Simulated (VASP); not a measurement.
The system is SrCl3O.

```xyz
5
Lattice="4.8946 0.0000 0.0000 0.0000 4.8946 0.0000 0.0000 0.0000 4.8946" Properties=species:S:1:pos:R:3 pbc="T T T"
Sr    0.0000    0.0000    0.0000
Cl    2.4473    2.4473    0.0000
Cl    0.0000    2.4473    2.4473
Cl    2.4473    0.0000    2.4473
O     2.4473    2.4473    2.4473
```

The cell was built by a generator and needn't be a form met in nature.

The cell isn't the ideal one: species swapped into the NaNbO3 type (Pm-3m, No. 221).

Base run:

* Program: VASP 6.6.1
* Functional: PBE
* Potentials or basis: VASP PAW PBE potentials, release 64 (Sr_sv, Cl, O)
* Cutoff: 520 eV
* k mesh: 4 × 4 × 4
* Occupations: gaussian, width 0.1 eV
* Spin: no spin polarisation

Its results: band gap on the k mesh none (metal or under the smearing width); pressure -3.9 GPa.

Q: The run is repeated on the same cell with these changes: spin from no spin polarisation to collinear spin, typed start; further incar settings from ALGO = Normal; EDIFF = 1e-06; NBANDS = 26 to ALGO = Fast; EDIFF = 1e-06; NBANDS = 30. What comes out?

A: Band gap on the k mesh none (metal or under the smearing width); pressure -3.5 GPa; net moment 1.50 μB per cell; site moments Sr -0.00; Cl +0.15; O +0.85 μB.

Caveats: an odd number of electrons without spin polarisation forces a metal (some runs); a magnetic or distorted state may lie lower (some runs).

Run times: of two timed runs behind this (PBE single point; inputs of 5 atoms), the shorter took 24 s of wall time and the longer 81 s, on one MPI rank of Intel Xeon Platinum 8488C (Sapphire Rapids). Launch command: `mpirun -np 1 vasp_std > vasp.out`. The hosts were shared with other jobs, which can slow a run.
